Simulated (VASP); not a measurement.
# Ba2CuWO6 (Fm-3m) in VASP: single point with r2SCAN+U

Aim: the single point of Ba2CuWO6 with r2SCAN+U.

All numbers are computed with VASP 6.6.1; they aren't measurements. Logs are shortened: lines on timing, memory, paths and dates and some standing lists are left out, and cuts for length are marked.

## Step 1: The crystal as given

Symmetry: Fm-3m, No. 225, cubic system. Conventional cell: a = 8.264 Å, b = 8.264 Å, c = 8.264 Å, α = 90.00°, β = 90.00°, γ = 90.00°. Ba (site symmetry -43m) has 12 O at 2.92 Å as nearest neighbours. Cu (site symmetry m-3m) is surrounded by 6 O at 2.17 Å. O (site symmetry 4mm) has 1 W at 1.97 Å and 1 Cu at 2.17 Å as nearest neighbours. W (site symmetry m-3m) is surrounded by 6 O at 1.97 Å.

The cell was built by a generator and needn't be a form met in nature.

## Step 2: Single point, r2SCAN+U

File POSCAR:

```
Ba2CuWO6
1.0
    0.0000000000      4.1318666100      4.1318666100
    4.1318666100      0.0000000000      4.1318666100
    4.1318666100      4.1318666100      0.0000000000
Ba Cu O W
2 1 6 1
Direct
    0.2500000000      0.2500000000      0.2500000000
    0.7500000000      0.7500000000      0.7500000000
    0.0000000000      0.0000000000      0.0000000000
    0.7380000000      0.2620000000      0.2620000000
    0.2620000000      0.7380000000      0.2620000000
    0.2620000000      0.7380000000      0.7380000000
    0.7380000000      0.2620000000      0.7380000000
    0.2620000000      0.2620000000      0.7380000000
    0.7380000000      0.7380000000      0.2620000000
    0.5000000000      0.5000000000      0.5000000000
```

File INCAR.step1:

```
  PREC = Accurate
  ENCUT = 520
  ISMEAR = -1
  SIGMA = 0.1
  LREAL = F
  LASPH = T
  NELM = 150
  LMAXMIX = 4
  LDAU = T
  LDAUTYPE = 1
  LDAUL = -1 2 -1 -1
  LDAUU = 0 6.56 0 0
  LDAUJ = 0 0.62 0 0
  NBANDS = 52
  GGA = PE
  ALGO = Normal
  EDIFF = 1E-4
  LWAVE = T
  LCHARG = F
```

File INCAR.step2:

```
  PREC = Accurate
  ENCUT = 520
  EDIFF = 1E-7
  ISMEAR = -1
  SIGMA = 0.1
  LREAL = F
  LASPH = T
  NELM = 150
  ALGO = Normal
  ISIF = 2
  LWAVE = F
  LCHARG = F
  LMAXMIX = 4
  LDAU = T
  LDAUTYPE = 1
  LDAUL = -1 2 -1 -1
  LDAUU = 0 6.56 0 0
  LDAUJ = 0 0.62 0 0
  LDAUPRINT = 1
  METAGGA = R2SCAN
  LMIXTAU = T
  NBANDS = 52
  ISTART = 1
```

File KPOINTS:

```
Automatic mesh
0
Gamma
  7 7 7
```

Potentials or basis: VASP PAW PBE potentials, release 64 (Ba_sv, Cu, O, W_sv).

Started as:

```sh
cat potpaw_PBE.64/Ba_sv/POTCAR potpaw_PBE.64/Cu/POTCAR potpaw_PBE.64/O/POTCAR potpaw_PBE.64/W_sv/POTCAR > POTCAR
cp INCAR.step1 INCAR
mpirun -np 1 vasp_std > vasp.out
cp INCAR.step2 INCAR
mpirun -np 1 vasp_std > vasp.out
```

OUTCAR:

```text
PREC = Accurate
   ENCUT = 520
   EDIFF = 1E-7
   ISMEAR = -1
   LREAL = F
   LASPH = T
   NELM = 150
   ISIF = 2
   METAGGA = R2SCAN
   ISTART = 1

 ion  position               nearest neighbor table
   1  0.250  0.250  0.250-   4 2.92   5 2.92   6 2.92   7 2.92   5 2.92   6 2.92   4 2.92   7 2.92
                             9 2.92   8 2.92   8 2.92   9 2.92  10 3.58   3 3.58   3 3.58  10 3.58
   2  0.750  0.750  0.750-   5 2.92   6 2.92   4 2.92   7 2.92   4 2.92   5 2.92   6 2.92   7 2.92
                             9 2.92   8 2.92   8 2.92   9 2.92   3 3.58  10 3.58  10 3.58  10 3.58
   3  0.000  0.000  0.000-   4 2.17   5 2.17   6 2.17   7 2.17   8 2.17   9 2.17   1 3.58   2 3.58
                             2 3.58   2 3.58   2 3.58   1 3.58   1 3.58   1 3.58
   4  0.738  0.262  0.262-  10 1.97   3 2.17   1 2.92   1 2.92   2 2.92   2 2.92
   5  0.262  0.738  0.262-  10 1.97   3 2.17   1 2.92   1 2.92   2 2.92   2 2.92
   6  0.262  0.738  0.738-  10 1.97   3 2.17   2 2.92   1 2.92   1 2.92   2 2.92
   7  0.738  0.262  0.738-  10 1.97   3 2.17   2 2.92   1 2.92   1 2.92   2 2.92
   8  0.262  0.262  0.738-  10 1.97   3 2.17   1 2.92   1 2.92   2 2.92   2 2.92
   9  0.738  0.738  0.262-  10 1.97   3 2.17   2 2.92   1 2.92   1 2.92   2 2.92
  10  0.500  0.500  0.500-   4 1.97   5 1.97   6 1.97   7 1.97   8 1.97   9 1.97   1 3.58   2 3.58
                             1 3.58   1 3.58   1 3.58   2 3.58   2 3.58   2 3.58

  LATTYP: Found a face centered cubic cell.
 ALAT       =     8.2637332200

  Lattice vectors:

 A1 = (   0.0000000000,   4.1318666100,   4.1318666100)
 A2 = (   4.1318666100,   0.0000000000,   4.1318666100)
 A3 = (   4.1318666100,   4.1318666100,   0.0000000000)

Analysis of symmetry for initial positions (statically):
=====================================================================
 Subroutine PRICEL returns:
 Original cell was already a primitive cell.

 Routine SETGRP: Setting up the symmetry group for a
 face centered cubic supercell.

 Subroutine GETGRP returns: Found 48 space group operations
 (whereof 48 operations were pure point group operations)
 out of a pool of 48 trial point group operations.

The static configuration has the point symmetry O_h .

Analysis of symmetry for dynamics (positions and initial velocities):
=====================================================================
 Subroutine PRICEL returns:
 Original cell was already a primitive cell.

 Routine SETGRP: Setting up the symmetry group for a
 face centered cubic supercell.

 Subroutine GETGRP returns: Found 48 space group operations
 (whereof 48 operations were pure point group operations)
 out of a pool of 48 trial point group operations.

The dynamic configuration has the point symmetry O_h .

 Subroutine INISYM returns: Found 48 space group operations
 (whereof 48 operations are pure point group operations),
 and found     1 'primitive' translations

----------------------------------------------------------------------------------------

                                     Primitive cell

  volume of cell :     141.0811

  direct lattice vectors                    reciprocal lattice vectors
     0.000000000  4.131866610  4.131866610    -0.121010683  0.121010683  0.121010683
     4.131866610  0.000000000  4.131866610     0.121010683 -0.121010683  0.121010683
     4.131866610  4.131866610  0.000000000     0.121010683  0.121010683 -0.121010683

  length of vectors
     5.843341798  5.843341798  5.843341798     0.209596651  0.209596651  0.209596651

  position of ions in fractional coordinates (direct lattice)
     0.250000000  0.250000000  0.250000000
     0.750000000  0.750000000  0.750000000
     0.000000000  0.000000000  0.000000000
     0.738000000  0.262000000  0.262000000
     0.262000000  0.738000000  0.262000000
     0.262000000  0.738000000  0.738000000
     0.738000000  0.262000000  0.738000000
     0.262000000  0.262000000  0.738000000
     0.738000000  0.738000000  0.262000000
[... 85 lines left out ...]
   IBRION =     -1    ionic relax: 0-MD 1-quasi-New 2-CG
   NFREE  =      0    steps in history (QN), initial steepest desc. (CG)
   ISIF   =      2    stress and relaxation
   ISYM   =      2    0-nonsym 1-usesym 2-fastsym
   POTIM  = 0.5000    time-step for ionic-motion
   TEBEG  =    0.0;   TEEND  =   0.0 temperature during run
   PSTRESS=    0.0 pullay stress
   NELECT =      81.0000    total number of electrons
   NUPDOWN=      -1.0000    fix difference up-down
   EMIN   =  10.00;   EMAX   =-10.00  energy-range for DOS
   EFERMI =   0.00;   METHOD = LEGACY
   ISMEAR =    -1;   SIGMA  =   0.10  broadening in eV -4-tet -1-fermi 0-gaus
   EFERMI_NEDOS =   21; number of points for ismear=-14 and -15
   IALGO  =     38    algorithm
   IMIX   =      4    mixing-type and parameters
     AMIX     =   0.40;   BMIX     =  1.00
     AMIX_MAG =   1.60;   BMIX_MAG =  1.00
  volume/ion in A,a.u.               =      14.11        95.21
  Fermi-wavevector in a.u.,A,eV,Ry     =   1.360651  2.571258 25.189449  1.851372
  Thomas-Fermi vector in A             =   2.487295
   LORBIT       =      0    0 simple, 1 ext, 2 COOP (PROOUT), +10 PAW based schemes
 LDA+U is selected, type is set to LDAUTYPE =  1
   angular momentum for each species LDAUL =    -1    2   -1   -1
   U (eV)           for each species LDAUU =   0.0  6.6  0.0  0.0
   J (eV)           for each species LDAUJ =   0.0  0.6  0.0  0.0
   METAGGA = R2SCAN    functional components
   LHFCALC =     F    Hartree Fock is set to
   AEXX    =    0.0000 exact exchange contribution
   IVDW    =     0    specifies the selected vdW correction
   LEPSILON=     F    determine dielectric tensor
   LRPA    =     F    only Hartree local field effects (RPA)
 non-spin polarized calculation
  energy-cutoff  :      520.00
  volume of cell :      141.08
 maximum number of plane-waves:      3839
 NGX is ok and might be reduce to    48
   NGX = 21   NGY = 21   NGZ = 21

atom =   3  type =  2  l = 2

 onsite density matrix

spin component  1

  0.9689  0.0000 -0.0000  0.0000 -0.0000
  0.0000  0.9689 -0.0000  0.0000  0.0000
 -0.0000 -0.0000  0.8799  0.0000 -0.0000
  0.0000  0.0000  0.0000  0.9689 -0.0000
 -0.0000  0.0000 -0.0000 -0.0000  0.8799

spin component  2

  0.9689  0.0000 -0.0000  0.0000 -0.0000
  0.0000  0.9689 -0.0000  0.0000  0.0000
 -0.0000 -0.0000  0.8799  0.0000 -0.0000
  0.0000  0.0000  0.0000  0.9689 -0.0000
 -0.0000  0.0000 -0.0000 -0.0000  0.8799

 occupancies and eigenvectors

  o =  0.8799  v =  0.0000  0.0000  1.0000  0.0000 -0.0055  0.0000  0.0000  0.0000  0.0000  0.0000      0.0000  0.0000  0.0000  0.0000  0.0000  0.0000  0.0000  0.0000  0.0000  0.0000
  o =  0.8799  v =  0.0000  0.0000  0.0000  0.0000  0.0000  0.0000  0.0000  1.0000  0.0000 -0.0055      0.0000  0.0000  0.0000  0.0000  0.0000  0.0000  0.0000  0.0000  0.0000  0.0000
  o =  0.8799  v =  0.0000  0.0000  0.0055 -0.0000  1.0000  0.0000  0.0000  0.0000  0.0000  0.0000      0.0000  0.0000  0.0000  0.0000  0.0000  0.0000  0.0000  0.0000  0.0000  0.0000
  o =  0.8799  v =  0.0000  0.0000  0.0000  0.0000  0.0000  0.0000  0.0000  0.0055 -0.0000  1.0000      0.0000  0.0000  0.0000  0.0000  0.0000  0.0000  0.0000  0.0000  0.0000  0.0000
  o =  0.9689  v =  0.0000  0.0000  0.0000  0.0000  0.0000  1.0000  0.0000  0.0000  0.0000  0.0000      0.0000  0.0000  0.0000  0.0000  0.0000  0.0000  0.0000  0.0000  0.0000  0.0000
  o =  0.9689  v =  1.0000  0.0000  0.0000  0.0000  0.0000  0.0000  0.0000  0.0000  0.0000  0.0000      0.0000  0.0000  0.0000  0.0000  0.0000  0.0000  0.0000  0.0000  0.0000  0.0000
  o =  0.9689  v =  0.0000  0.1040  0.0000 -0.9946 -0.0000  0.0000  0.0000  0.0000  0.0000  0.0000      0.0000  0.0000  0.0000  0.0000  0.0000  0.0000  0.0000  0.0000  0.0000  0.0000
  o =  0.9689  v =  0.0000  0.0000  0.0000  0.0000  0.0000  0.0000  0.9946 -0.0000  0.1040 -0.0000      0.0000  0.0000  0.0000  0.0000  0.0000  0.0000  0.0000  0.0000  0.0000  0.0000
  o =  0.9689  v =  0.0000  0.9946 -0.0000  0.1040 -0.0000  0.0000  0.0000  0.0000  0.0000  0.0000      0.0000  0.0000  0.0000  0.0000  0.0000  0.0000  0.0000  0.0000  0.0000  0.0000
  o =  0.9689  v =  0.0000  0.0000  0.0000  0.0000  0.0000  0.0000  0.1040  0.0000 -0.9946 -0.0000      0.0000  0.0000  0.0000  0.0000  0.0000  0.0000  0.0000  0.0000  0.0000  0.0000

 number of electron      80.9999990 magnetization

 Free energy of the ion-electron system (eV)
  ---------------------------------------------------
  ext. energy  EPLUGINS =         0.00000000
  ---------------------------------------------------
  free energy    TOTEN  =      -173.07901934 eV

  energy without entropy =     -172.96133399  energy(sigma->0) =     -173.02017667

 E-fermi :   2.9545     XC(G=0): -11.4776

 val. band max:        2.9257823963   @ k =  -0.4286   0.1429   0.0000
 cond. band min:       2.9788276280   @ k =  -0.4286   0.2857   0.1429
 fundamental gap:      0.0530452317
 Fermi energy:         2.9545182364

 k-point     1 :       0.0000    0.0000    0.0000
  band No.  band energies     occupation
      1     -74.0735      2.00000
      2     -37.5265      2.00000
      3     -37.5265      2.00000
      4     -37.5265      2.00000
      5     -23.3212      2.00000
      6     -23.1481      2.00000
[... 1089 lines left out ...]
     51      11.3717      0.00000
     52      11.4132      0.00000

------------------------ aborting loop because EDIFF is reached ----------------------------------------

  FORCE on cell =-STRESS in cart. coord.  units (eV):
  Direction    XX          YY          ZZ          XY          YZ          ZX
  --------------------------------------------------------------------------------------
  -------------------------------------------------------------------------------------
  Total       -6.3815644     -6.3815644     -6.3815644      0.0000000      0.0000000      0.0000000
  in kB      -72.4717698    -72.4717698    -72.4717698      0.0000000      0.0000000      0.0000000
  external PRESSURE =     -72.4717698 kB  Pullay stress =       0.0000000 kB

 VOLUME and BASIS-vectors are now :
 -----------------------------------------------------------------------------
  energy-cutoff  :      520.00
  volume of cell :      141.08
      direct lattice vectors                 reciprocal lattice vectors
     0.000000000  4.131866610  4.131866610    -0.121010683  0.121010683  0.121010683
     4.131866610  0.000000000  4.131866610     0.121010683 -0.121010683  0.121010683
     4.131866610  4.131866610  0.000000000     0.121010683  0.121010683 -0.121010683

 POSITION                                       TOTAL-FORCE (eV/Angst)
 -----------------------------------------------------------------------------------
      2.06593      2.06593      2.06593        -0.000000     -0.000000     -0.000000
      6.19780      6.19780      6.19780         0.000000      0.000000      0.000000
      0.00000      0.00000      0.00000         0.000000     -0.000000      0.000000
      2.16510      4.13187      4.13187         0.756224     -0.000000      0.000000
      4.13187      2.16510      4.13187         0.000000      0.756224      0.000000
      6.09864      4.13187      4.13187        -0.756224     -0.000000      0.000000
      4.13187      6.09864      4.13187         0.000000     -0.756224      0.000000
      4.13187      4.13187      2.16510         0.000000     -0.000000      0.756224
      4.13187      4.13187      6.09864         0.000000     -0.000000     -0.756224
      4.13187      4.13187      4.13187         0.000000     -0.000000      0.000000
 -----------------------------------------------------------------------------------
    total drift:                               -0.000000     -0.000000      0.000000

  FREE ENERGIE OF THE ION-ELECTRON SYSTEM (eV)
  ---------------------------------------------------
  free  energy   TOTEN  =      -173.0790193411 eV

  energy  without entropy=     -172.9613339892  energy(sigma->0) =     -173.02017667
```

It took 8.2 min on 1 thread of Intel Xeon 6975P-C (Granite Rapids), shared host; peak memory 0.45 GiB.

Results:

| Item | Value |
| --- | --- |
| Free energy | -173.0790 eV |
| Pressure | -7.2 GPa |
| Largest force | 0.756 eV/Å |
| Band gap on the k mesh | none (metal or under the smearing width) |

Forces on the atoms (eV/Å):
```
Ba   0.000  0.000  0.000
Ba   0.000  0.000  0.000
Cu   0.000  0.000  0.000
O    0.756  0.000  0.000
O    0.000  0.756  0.000
O   -0.756  0.000  0.000
O    0.000 -0.756  0.000
O    0.000  0.000  0.756
O    0.000  0.000 -0.756
W    0.000  0.000  0.000
```

Eigenvalues of the final occupation matrices:
```tsv
site	spin	trace	eigenvalues
site 3 d	1	4.67	0.88 0.88 0.97 0.97 0.97
site 3 d	2	4.67	0.88 0.88 0.97 0.97 0.97
```

Caveat: the PAW data sets were made with another functional, which shifts forces and pressure a little; an odd number of electrons without spin polarisation forces a metal; a magnetic or distorted state may lie lower; the run has no spin polarisation; U without spin polarisation on a metal has little footing. The run has no spin-orbit coupling, so splittings on Ba, W are missing.
